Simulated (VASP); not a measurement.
# MoSeS in VASP: single point with PBEsol+D3(BJ)

Aim: the single point of MoSeS with PBEsol+D3(BJ).

Everything below comes from runs of VASP 6.6.1. Logs are shortened: lines on timing, memory, paths and dates and some standing lists are left out, and cuts for length are marked.

## (1) Starting point

The cell holds a slab with vacuum, 3 atoms: a = 3.124 Å, b = 3.124 Å, c = 24.540 Å, α = 90.00°, β = 90.00°, γ = 120.00°.

The cell was built by a generator and needn't be a form met in nature.

## (2) Single point, PBEsol+D3(BJ)

INCAR

```
SYSTEM = MoSeS
PREC     = Accurate       ! precision mode
ENCUT    = 520            ! plane-wave cutoff, eV
EDIFF    = 1E-6           ! SCF threshold, eV
ISMEAR   = 0              ! smearing method
SIGMA    = 0.04           ! smearing width, eV
LREAL    = .FALSE.        ! projectors in reciprocal space
LASPH    = .TRUE.         ! aspherical terms in the spheres
NELM     = 100            ! most SCF steps
ALGO     = Fast           ! electronic algorithm
ISIF     = 2              ! what is computed and relaxed
LWAVE    = .FALSE.        ! write WAVECAR
LCHARG   = .FALSE.        ! write CHGCAR
LDIPOL   = .TRUE.       
IDIPOL   = 3            
DIPOL    = 0.5 0.5 0.619
GGA      = PS             ! functional
IVDW     = 12             ! dispersion correction
NBANDS   = 20             ! bands
```

KPOINTS

```
Automatic mesh
0
G
  12 12 1
  0 0 0
```

POSCAR

```
MoSeS
1.0
    3.1236310588      0.0000000000      0.0000000000
   -1.5618155294      2.7051438490      0.0000000000
    0.0000000000      0.0000000000     24.5400000000
S Mo Se
1 1 1
Direct
    0.0000000000      0.0000000000      0.5539709092
    0.3333333333      0.6666666667      0.6168509571
    0.0000000000      0.0000000000      0.6871364133
```

Potentials or basis: VASP PAW PBE potentials, release 64 (S, Mo_sv, Se).

Launch:

```sh
$ cat potpaw_PBE.64/S/POTCAR potpaw_PBE.64/Mo_sv/POTCAR potpaw_PBE.64/Se/POTCAR > POTCAR
$ mpirun -np 1 vasp_std > vasp.out
```

OUTCAR:

```text
SYSTEM = MoSeS
   PREC = Accurate
   ENCUT = 520
   EDIFF = 1E-6
   ISMEAR = 0
   LREAL = .FALSE.
   LASPH = .TRUE.
   NELM = 100
   ISIF = 2
   GGA = PS
   IVDW = 12
 IVDW          = 12

 ion  position               nearest neighbor table
   1  0.000  0.000  0.554-   2 2.37   2 2.37   2 2.37
   2  0.333  0.667  0.617-   1 2.37   1 2.37   1 2.37   3 2.50   3 2.50   3 2.50
   3  0.000  0.000  0.687-   2 2.50   2 2.50   2 2.50

  LATTYP: Found a hexagonal cell.
 ALAT       =     3.1236310588
 C/A-ratio  =     7.8562415145

  Lattice vectors:

 A1 = (   3.1236310588,   0.0000000000,   0.0000000000)
 A2 = (  -1.5618155294,   2.7051438490,   0.0000000000)
 A3 = (   0.0000000000,   0.0000000000,  24.5400000000)

Analysis of symmetry for initial positions (statically):
=====================================================================
 Subroutine PRICEL returns:
 Original cell was already a primitive cell.

 Routine SETGRP: Setting up the symmetry group for a
 hexagonal supercell.

 Subroutine GETGRP returns: Found  6 space group operations
 (whereof  6 operations were pure point group operations)
 out of a pool of 24 trial point group operations.

The static configuration has the point symmetry C_3v.

Analysis of symmetry for dynamics (positions and initial velocities):
=====================================================================
 Subroutine PRICEL returns:
 Original cell was already a primitive cell.

 Routine SETGRP: Setting up the symmetry group for a
 hexagonal supercell.

 Subroutine GETGRP returns: Found  6 space group operations
 (whereof  6 operations were pure point group operations)
 out of a pool of 24 trial point group operations.

The dynamic configuration has the point symmetry C_3v.

 Subroutine INISYM returns: Found  6 space group operations
 (whereof  6 operations are pure point group operations),
 and found     1 'primitive' translations

----------------------------------------------------------------------------------------

                                     Primitive cell

  volume of cell :     207.3598

  direct lattice vectors                    reciprocal lattice vectors
     3.123631059  0.000000000  0.000000000     0.320140241  0.184833054  0.000000000
    -1.561815529  2.705143849  0.000000000     0.000000000  0.369666109  0.000000000
     0.000000000  0.000000000 24.540000000     0.000000000  0.000000000  0.040749796

  length of vectors
     3.123631059  3.123631059 24.540000000     0.369666109  0.369666109  0.040749796

  position of ions in fractional coordinates (direct lattice)
     0.000000000  0.000000000  0.553970909
     0.333333333  0.666666667  0.616850957
     0.000000000  0.000000000  0.687136413

  ion indices of the primitive-cell ions
   primitive index   ion index
                 1           1
                 2           2
                 3           3

----------------------------------------------------------------------------------------

 KPOINTS: Automatic mesh

Automatic generation of k-mesh.
 Grid dimensions read from file:
 generate k-points for:   12   12    1

 Generating k-lattice:

  Cartesian coordinates                     Fractional coordinates (reciprocal lattice)
     0.026678353  0.015402755  0.000000000     0.083333333 -0.000000000  0.000000000
     0.000000000  0.030805509  0.000000000     0.000000000  0.083333333  0.000000000
     0.000000000  0.000000000  0.040749796     0.000000000  0.000000000  1.000000000

  Length of vectors
     0.030805509  0.030805509  0.040749796

  Shift w.r.t. Gamma in fractional coordinates (k-lattice)
     0.000000000  0.000000000  0.000000000

 Subroutine IBZKPT returns following result:
 ===========================================

 Found     19 irreducible k-points:

 Following reciprocal coordinates:
            Coordinates               Weight
  0.000000  0.000000  0.000000      1.000000
  0.083333 -0.000000  0.000000      6.000000
  0.166667 -0.000000  0.000000      6.000000
  0.250000  0.000000  0.000000      6.000000
  0.333333 -0.000000  0.000000      6.000000
  0.416667 -0.000000  0.000000      6.000000
[... 11 lines left out ...]
  0.333333  0.250000  0.000000     12.000000
  0.333333  0.333333  0.000000      2.000000
   k-points           NKPTS =     19   k-points in BZ     NKDIM =     19   number of bands    NBANDS=     20
   number of dos      NEDOS =    301   number of ions     NIONS =      3
   total plane-waves  NPLWV = 110592
   dimension x,y,z NGX =    24 NGY =   24 NGZ =  192
   dimension x,y,z NGXF=    48 NGYF=   48 NGZF=  384
   ions per type =               1   1   1
   NGX,Y,Z   is equivalent  to a cutoff of  12.77, 12.77, 13.01 a.u.
   NGXF,Y,Z  is equivalent  to a cutoff of  25.55, 25.55, 26.01 a.u.
 SYSTEM =  MoSeS
   PREC   = accura    normal or accurate (medium, high low for compatibility)
   ISTART =      0    job   : 0-new  1-cont  2-samecut
   ICHARG =      2    charge: 1-file 2-atom 10-const
   ISPIN  =      1    spin polarized calculation?
   LNONCOLLINEAR =      F non collinear calculations
   LSORBIT =      F    spin-orbit coupling
   LASPH  =      T    aspherical Exc in radial PAW
   ENCUT  =  520.0 eV  38.22 Ry    6.18 a.u.   5.81  5.81 45.63*2*pi/ulx,y,z
   NELM   =    100;   NELMIN=  2; NELMDL= -5     # of ELM steps
   EDIFF  = 0.1E-05   stopping-criterion for ELM
   LREAL  =      F    real-space projection
   EDIFFG = 0.1E-04   stopping-criterion for IOM
   NSW    =      0    number of steps for IOM
   IBRION =     -1    ionic relax: 0-MD 1-quasi-New 2-CG
   NFREE  =      0    steps in history (QN), initial steepest desc. (CG)
   ISIF   =      2    stress and relaxation
   ISYM   =      2    0-nonsym 1-usesym 2-fastsym
   POTIM  = 0.5000    time-step for ionic-motion
   TEBEG  =    0.0;   TEEND  =   0.0 temperature during run
   PSTRESS=    0.0 pullay stress
   NELECT =      26.0000    total number of electrons
   NUPDOWN=      -1.0000    fix difference up-down
   EMIN   =  10.00;   EMAX   =-10.00  energy-range for DOS
   EFERMI =   0.00;   METHOD = LEGACY
   ISMEAR =     0;   SIGMA  =   0.04  broadening in eV -4-tet -1-fermi 0-gaus
   EFERMI_NEDOS =   21; number of points for ismear=-14 and -15
   IALGO  =     68    algorithm
   IMIX   =      4    mixing-type and parameters
     AMIX     =   0.40;   BMIX     =  1.00
     AMIX_MAG =   1.60;   BMIX_MAG =  1.00
  volume/ion in A,a.u.               =      69.12       466.44
  Fermi-wavevector in a.u.,A,eV,Ry     =   0.819391  1.548424  9.134968  0.671401
  Thomas-Fermi vector in A             =   1.930187
   LORBIT       =      0    0 simple, 1 ext, 2 COOP (PROOUT), +10 PAW based schemes
   GGA     = PS    functional components
   LHFCALC =     F    Hartree Fock is set to
   AEXX    =    0.0000 exact exchange contribution
   IVDW    =    12    specifies the selected vdW correction
   LEPSILON=     F    determine dielectric tensor
   LRPA    =     F    only Hartree local field effects (RPA)
 non-spin polarized calculation
 RMM-DIIS sequential band-by-band and
 Gauss-broadening in eV      SIGMA  =   0.04
  energy-cutoff  :      520.00
  volume of cell :      207.36
 maximum number of plane-waves:      5616
 NGX is ok and might be reduce to    24
   NGX = 11   NGY = 11   NGZ = 91

 dipolmoment           0.000000      0.000000      0.000018 electrons x Angstroem

 number of electron      26.0000000 magnetization

 dipolmoment           0.000000      0.000000     -0.033989 electrons x Angstroem

 Free energy of the ion-electron system (eV)
  ---------------------------------------------------
  ext. energy  EPLUGINS =         0.00000000
  ---------------------------------------------------
  free energy    TOTEN  =       -22.42207283 eV

  energy without entropy =      -22.42207283  energy(sigma->0) =      -22.42207283

 E-fermi :  -2.1143     XC(G=0):  -3.3220

 val. band max:       -2.3153872499   @ k =   0.3333   0.3333   0.0000
 cond. band min:      -0.6757092036   @ k =   0.1667   0.1667   0.0000
 fundamental gap:      1.6396780463
 Fermi energy:        -2.1143149143

 k-point     1 :       0.0000    0.0000    0.0000
  band No.  band energies     occupation
      1     -62.9083      2.00000
      2     -37.1831      2.00000
      3     -36.8376      2.00000
      4     -36.8376      2.00000
      5     -16.9668      2.00000
      6     -15.5861      2.00000
[... 12 lines left out ...]
     19       3.2884      0.00000
     20       4.3743      0.00000

 k-point     2 :       0.0833   -0.0000    0.0000
  band No.  band energies     occupation
      1     -62.9050      2.00000
      2     -37.1767      2.00000
      3     -36.8691      2.00000
      4     -36.8447      2.00000
      5     -16.8515      2.00000
      6     -15.5261      2.00000
[... 12 lines left out ...]
     19       3.4409      0.00000
     20       4.8912      0.00000

 k-point     3 :       0.1667   -0.0000    0.0000
  band No.  band energies     occupation
      1     -62.8961      2.00000
      2     -37.1592      2.00000
      3     -36.9541      2.00000
      4     -36.8640      2.00000
      5     -16.5202      2.00000
      6     -15.3545      2.00000
[... 12 lines left out ...]
     19       3.8395      0.00000
     20       3.8955      0.00000

 k-point     4 :       0.2500    0.0000    0.0000
  band No.  band energies     occupation
      1     -62.8839      2.00000
      2     -37.1352      2.00000
      3     -37.0685      2.00000
      4     -36.8902      2.00000
      5     -16.0192      2.00000
      6     -15.0989      2.00000
[... 314 lines left out ...]
 k-point    18 :       0.3333    0.2500    0.0000
  band No.  band energies     occupation
      1     -62.8549      2.00000
      2     -37.2134      2.00000
      3     -37.0780      2.00000
      4     -37.0750      2.00000
      5     -14.5146      2.00000
      6     -14.2715      2.00000
[... 12 lines left out ...]
     19       5.7662      0.00000
     20       6.8014      0.00000

 k-point    19 :       0.3333    0.3333    0.0000
  band No.  band energies     occupation
      1     -62.8532      2.00000
      2     -37.1782      2.00000
      3     -37.1293      2.00000
      4     -37.0748      2.00000
      5     -14.4245      2.00000
      6     -14.1975      2.00000
[... 12 lines left out ...]
     19       4.9338      0.00000
     20       7.1645      0.00000

------------------------ aborting loop because EDIFF is reached ----------------------------------------

 vacuum level on the upper side and lower side of the slab       (xc-potential included)        -0.365         0.348

 Edisp (eV)   -0.83751

 E8    (eV) :    -0.5609

  FORCE on cell =-STRESS in cart. coord.  units (eV):
  Direction    XX          YY          ZZ          XY          YZ          ZX
  --------------------------------------------------------------------------------------
  -------------------------------------------------------------------------------------
  Total       1.63800     1.63800     0.26720     0.00000     0.00000     0.00000
  in kB      12.65608    12.65608     2.06452     0.00000     0.00000     0.00000
  external pressure =        9.13 kB  Pullay stress =        0.00 kB

 VOLUME and BASIS-vectors are now :
 -----------------------------------------------------------------------------
  energy-cutoff  :      520.00
  volume of cell :      207.36
      direct lattice vectors                 reciprocal lattice vectors
     3.123631059  0.000000000  0.000000000     0.320140241  0.184833054  0.000000000
    -1.561815529  2.705143849  0.000000000     0.000000000  0.369666109  0.000000000
     0.000000000  0.000000000 24.540000000     0.000000000  0.000000000  0.040749796

 POSITION                                       TOTAL-FORCE (eV/Angst)
 -----------------------------------------------------------------------------------
      0.00000      0.00000     13.59445        -0.000000      0.000000     -0.122446
     -0.00000      1.80343     15.13752         0.000000     -0.000000      0.065725
      0.00000      0.00000     16.86233         0.000000      0.000000      0.056721
 -----------------------------------------------------------------------------------
    total drift:                                0.000000     -0.000000     -0.000229

  FREE ENERGIE OF THE ION-ELECTRON SYSTEM (eV)
  ---------------------------------------------------
  free  energy   TOTEN  =       -23.2595818216 eV

  energy  without entropy=      -23.2595818216  energy(sigma->0) =      -23.25958182

 vacuum level on the upper side and lower side of the slab         2.890         3.618
```

Run time: 2.3 min. Hardware: 1 thread of Intel Xeon Platinum 8488C (Sapphire Rapids), shared host; peak memory 0.37 GiB.

Results:

| Quantity | Value |
| --- | --- |
| Free energy | -23.2596 eV |
| Largest force | 0.122 eV/Å |
| Band gap on the k mesh | 1.64 eV, indirect (least direct gap 2.00 eV) |
| Dispersion energy per atom | -0.279 eV |

Forces on the atoms (eV/Å):
```
S    0.000  0.000 -0.122
Mo   0.000  0.000  0.066
Se   0.000  0.000  0.057
```

Caveat: the PAW data sets were made with another functional, which shifts forces and pressure a little.
